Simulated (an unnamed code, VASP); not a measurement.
# HfS2 (1T-HfS2, 1 layer) in two plane-wave programs, part 2 of 2

One calculation is typed for both programs; each brings its own data sets. How far apart do they land? Of the first pair: The structure shown is the start of the unnamed-code relaxation below; VASP solves that cell, so the two are compared at the walk's first step.

VASP 6.6.1 and the unnamed code.

So far: The structure; the unnamed code: relaxation, PBE; VASP: single point, PBE, start cell, pair 1.

### Step 3. VASP: single point, PBE, start cell, pair 1 (continued)

Level of this step: PBE; plane waves and PAW (S, Hf_pv) (VASP).

Numbers of over 12 decimals in the logs are rounded to 6 here.

OUTCAR, selected parts (step 3):

```text
ion  position               nearest neighbor table
   1  0.667  0.333  0.412-   3 2.65   3 2.65   3 2.65
   2  0.333  0.667  0.588-   3 2.64   3 2.64   3 2.64
   3  0.000  0.000  0.500-   2 2.64   2 2.64   2 2.64   1 2.65   1 2.65   1 2.65

  LATTYP: Found a hexagonal cell.
 ALAT       =     3.6400000000
 C/A-ratio  =     5.0033403846

 Subroutine GETGRP returns: Found 12 space group operations
 (whereof 12 operations were pure point group operations)

The static configuration has the point symmetry D_3d.

 Found     19 irreducible k-points:

   k-points           NKPTS =     19   k-points in BZ     NKDIM =     19   number of bands    NBANDS=     17

   dimension x,y,z NGX =    24 NGY =   24 NGZ =  120
   dimension x,y,z NGXF=    48 NGYF=   48 NGZF=  240

   ENCUT  =  400.0 eV  29.40 Ry    5.42 a.u.   5.94  5.94 29.70*2*pi/ulx,y,z

   NELECT =      22.0000    total number of electrons

 k-points in reciprocal lattice and weights: Automatic mesh
   0.00000000  0.00000000  0.00000000       0.007
   0.08333333  0.00000000  0.00000000       0.042
   0.16666667  0.00000000  0.00000000       0.042
   0.25000000  0.00000000  0.00000000       0.042
   0.33333333  0.00000000  0.00000000       0.042
   0.41666667  0.00000000  0.00000000       0.042
   0.50000000  0.00000000  0.00000000       0.021
   0.08333333  0.08333333  0.00000000       0.042
   0.16666667  0.08333333  0.00000000       0.083
[...]
0.33333333  0.25000000  0.00000000       0.083
   0.33333333  0.33333333  0.00000000       0.014

 dipolmoment           0.000000      0.000000     -0.000004 electrons x Angstroem

 average (electrostatic) potential at core
       1 -93.6669       2 -93.6669       3 -46.1535

 E-fermi :  -2.7607

 k-point     1 :       0.0000    0.0000    0.0000
  band No.  band energies     occupation
    ...
      7      -5.2397      2.00000
      8      -5.2397      2.00000
      9      -4.3321      2.00000
     10      -3.1578      1.99929
     11      -3.1578      1.99929
     12      -1.1785      0.00000
     13      -1.1785      0.00000
     14      -0.9934      0.00000
     15       1.6461      0.00000
     16       1.6793      0.00000
    ...

 k-point     2 :       0.0833    0.0000    0.0000
  band No.  band energies     occupation
    ...
      7      -5.4921      2.00000
      8      -5.2108      2.00000
      9      -4.1449      2.00000
     10      -3.6505      2.00000
     11      -3.3312      1.99998
     12      -1.2252      0.00000
     13      -0.9723      0.00000
     14      -0.8144      0.00000
     15       1.4140      0.00000
     16       1.6761      0.00000
    ...

 k-point     3 :       0.1667    0.0000    0.0000
  band No.  band energies     occupation
    ...
      7      -5.8953      2.00000
      8      -5.1485      2.00000
      9      -4.6136      2.00000
     10      -3.9673      2.00000
     11      -3.6666      2.00000
     12      -1.4731      0.00000
     13      -0.5414      0.00000
     14      -0.4470      0.00000
     15       1.1935      0.00000
     16       1.7130      0.00000
    ...

  Total       -2.3595472     -2.3595465     -5.5993441      0.0000000      0.0000000     -0.0000000
  in kB      -18.0902467    -18.0902413    -42.9292172      0.0000000      0.0000000     -0.0000000
  external PRESSURE =     -26.3699018 kB  Pullay stress =       0.0000000 kB

  energy-cutoff  :      400.00
  volume of cell :      208.98
      direct lattice vectors                 reciprocal lattice vectors
     3.640000000  0.000000000  0.000000000     0.274725275  0.158612735  0.000000000
    -1.820000000  3.152332000  0.000000000     0.000000000  0.317225470  0.000000000
     0.000000000  0.000000000 18.212159000     0.000000000  0.000000000  0.054908372

 POSITION                                       TOTAL-FORCE (eV/Angst)
 -----------------------------------------------------------------------------------
      1.82000      1.05078      7.50000        -0.000000      0.000000      1.736713
      0.00000      2.10155     10.71216         0.000000     -0.000000     -1.736713
      0.00000      0.00000      9.10608        -0.000000      0.000000      0.000000
 -----------------------------------------------------------------------------------
    total drift:                               -0.000000      0.000000     -0.000415

  FREE ENERGIE OF THE ION-ELECTRON SYSTEM (eV)
  ---------------------------------------------------
  free  energy   TOTEN  =       -22.6367797995 eV

  energy  without entropy=      -22.6367692715  energy(sigma->0) =      -22.63677454

 vacuum level on the upper side and lower side of the slab         3.099         3.099

 total charge
# of ion       s       p       d       tot
------------------------------------------
    1        1.347   2.360   0.000   3.707
    2        1.347   2.360   0.000   3.707
    3        0.294   6.439   1.314   8.048
--------------------------------------------------
tot          2.989  11.159   1.314  15.462

[... 3 further parts left out ...]
```

### Step 4. Differences

Known differences besides the potentials themselves: the data sets hold 38 valence electrons in the unnamed code (on its default PAW (the set named soft_2) files) and 22 in VASP; the cutoff is 420 eV in the unnamed code and 400 eV in VASP. Total energies have different zeros and are not compared.

Forces (eV/Å; atoms numbered as in POSCAR):

| atom | unnamed code x, y, z | VASP x, y, z |
| --- | --- | --- |
| S1 | 0.000, 0.000, 1.674 | 0.000, 0.000, 1.737 |
| S2 | 0.000, 0.000, -1.674 | 0.000, 0.000, -1.737 |
| Hf3 | 0.000, 0.000, 0.000 | 0.000, 0.000, 0.000 |

The forces differ by 30 meV/Å r.m.s., which is 3.6 % of the r.m.s. force of 0.819 eV/Å (both taken over all components). Where the cell holds vacuum, a pressure given here is an average over it and none of the material.

### Step 5. The unnamed code: relaxation, PBE

This run makes the geometry at which the two programs are then compared.

The structure compared here is the end of the unnamed-code relaxation.

This is the run of step 2 again, met here at its other cell.

### Step 6. VASP: single point, PBE, cell relaxed in part, pair 2

The same cell, functional, mesh and smearing now go to VASP, with its own data sets.

Input file INCAR:

```
SYSTEM = HfS2
PREC = Accurate
ENCUT = 500
EDIFF = 1E-06
NELM = 120
ISMEAR = -1
SIGMA = 0.05
LREAL = .FALSE.
ALGO = Normal
GGA = PE
NBANDS = 17
LASPH = .TRUE.
LORBIT = 11
LWAVE = .FALSE.
LCHARG = .FALSE.
ISIF = 2
LDIPOL = .TRUE.
IDIPOL = 3
DIPOL = 0.5 0.5 0.5
LVHAR = .TRUE.
GGA_COMPAT = .FALSE.
EFERMI = MIDGAP
NELMDL = -8
```

Input file POSCAR:

```
HfS2
1.0
    3.6517076175      0.0000000000      0.0000000000
   -1.8258538087      3.1624715639      0.0000000000
    0.0000000000      0.0000000000     18.2121591907
S Hf
2 1
Direct
    0.6666666667      0.3333333333      0.4205691186
    0.3333333333      0.6666666667      0.5794309382
    0.0000000000      0.0000000000      0.4999999432
```

Input file KPOINTS:

```
Automatic mesh
0
Gamma
12 12 1
0 0 0
```

Potentials, in the order of the species: S and Hf_pv (PBE family, release 64).

The run is started by

```console
$ mpirun -np 1 vasp_std
```

Output:

```text
[... set-up lines as in an earlier step ...]
 entering main loop
       N       E                     dE             d eps       ncg     rms          rms(c)
DAV:   1     0.102382002800E+03    0.10238E+03   -0.97360E+03   798   0.953E+02
DAV:   2    -0.132828485483E+02   -0.11566E+03   -0.11304E+03   834   0.187E+02
DAV:   3    -0.246375205063E+02   -0.11355E+02   -0.11317E+02   863   0.556E+01
DAV:   4    -0.248230499144E+02   -0.18553E+00   -0.18505E+00   972   0.844E+00
[...]
DAV:  23    -0.229232643651E+02   -0.29695E-05   -0.93742E-08   771   0.130E-03    0.171E-03
DAV:  24    -0.229232676949E+02   -0.33298E-05   -0.19832E-07   647   0.116E-03    0.894E-04
DAV:  25    -0.229232679293E+02   -0.23433E-06   -0.10066E-08   735   0.342E-04
   1 F= -.22923268E+02 E0= -.22923268E+02  d E =-.131508E-06
```

OUTCAR, selected parts (step 6):

```text
  Total       -0.2738565     -0.2738565     -0.2191394     -0.0000000      0.0000000      0.0000000
  in kB       -2.0861697     -2.0861697     -1.6693486     -0.0000000      0.0000000      0.0000000
  external PRESSURE =      -1.9472293 kB  Pullay stress =       0.0000000 kB

 POSITION                                       TOTAL-FORCE (eV/Angst)
 -----------------------------------------------------------------------------------
      1.82585      1.05416      7.65947         0.000000     -0.000000      0.067926
     -0.00000      2.10831     10.55269        -0.000000      0.000000     -0.067926
      0.00000      0.00000      9.10608         0.000000      0.000000      0.000000
 -----------------------------------------------------------------------------------
    total drift:                                0.000000      0.000000     -0.000059

  FREE ENERGIE OF THE ION-ELECTRON SYSTEM (eV)
  ---------------------------------------------------
  free  energy   TOTEN  =       -22.9232679293 eV

  energy  without entropy=      -22.9232677978  energy(sigma->0) =      -22.92326786

[... 1 part as in an earlier step ...]

[... 2 further parts left out ...]
[key lines of the parts left out:]
E-fermi :  -2.7304
```

### Step 7. Differences

What differs besides the data sets and the points named for the pairs above, as far as they apply: the data sets hold 38 valence electrons in the unnamed code (on its default PAW (the set named soft_2) files) and 22 in VASP; the cutoff is 420 eV in the unnamed code and 500 eV in VASP; the unnamed code's pressure holds a Pulay correction, VASP's none. Total energies have different zeros and are not compared.

The two programs side by side:

| quantity | unnamed code | VASP | difference |
| --- | --- | --- | --- |
| pressure (GPa) | -0.01 | -0.19 | +0.19 |
| gap on the k mesh (eV) | 1.307 | 1.320 | -0.013 |

Forces (eV/Å; atoms numbered as in POSCAR):

| atom | unnamed code x, y, z | VASP x, y, z |
| --- | --- | --- |
| S1 | 0.000, 0.000, 0.002 | 0.000, 0.000, 0.068 |
| S2 | 0.000, 0.000, -0.002 | 0.000, 0.000, -0.068 |
| Hf3 | 0.000, 0.000, 0.000 | 0.000, 0.000, 0.000 |

The forces differ by 31 meV/Å r.m.s., where the r.m.s. force is 0.001 eV/Å in the unnamed code and 0.032 eV/Å in VASP: the atoms lie near their places of rest in the unnamed code, so a percentage would say little (all taken over all components). A gap on the mesh is an upper bound, since the band edges may lie between its points; neither run holds spin-orbit coupling, which can move the band edges of a compound of Hf. Where the cell holds vacuum, a pressure given here is an average over it and none of the material.

### Step 8. Results

```yaml
r_m_s_force_difference_single_point_pbe_start_cell_pair_1: 3.6 % of the r.m.s. force
r_m_s_force_difference_single_point_pbe_cell_relaxed_in_part_pair_2: 31 meV/Å
```

What this shows: The r.m.s. force difference is 31 meV/Å (single point, PBE, cell relaxed in part, pair 2), beyond the 12 meV/Å picked in this series as the mark of a large difference. The data sets hold unlike numbers of valence electrons (38 in the unnamed code and 22 in VASP), so part of the differences may come from the potentials. What causes the difference of the single point, PBE, start cell, pair 1 pair stays open here. What causes the difference of the single point, PBE, cell relaxed in part, pair 2 pair stays open here. Such differences can come from data sets, numerical settings and the points named under the comparisons, not from the functional's error against experiment.

[Lines on the potential files, build, host, timing and source positions are cut from VASP's logs without a mark.]

[Logs are printed without paths, hosts, clocks, repeated set-up lines and the standing remarks that a program may print on its own settings, such as how far it seeks lower states.]

[Hosts, paths, dates, database ids (printed as entryN), source tags and the programs' standing remarks are cut or masked in the printed files.]

[VASP runs that did not converge can be left out without a line of their own.]
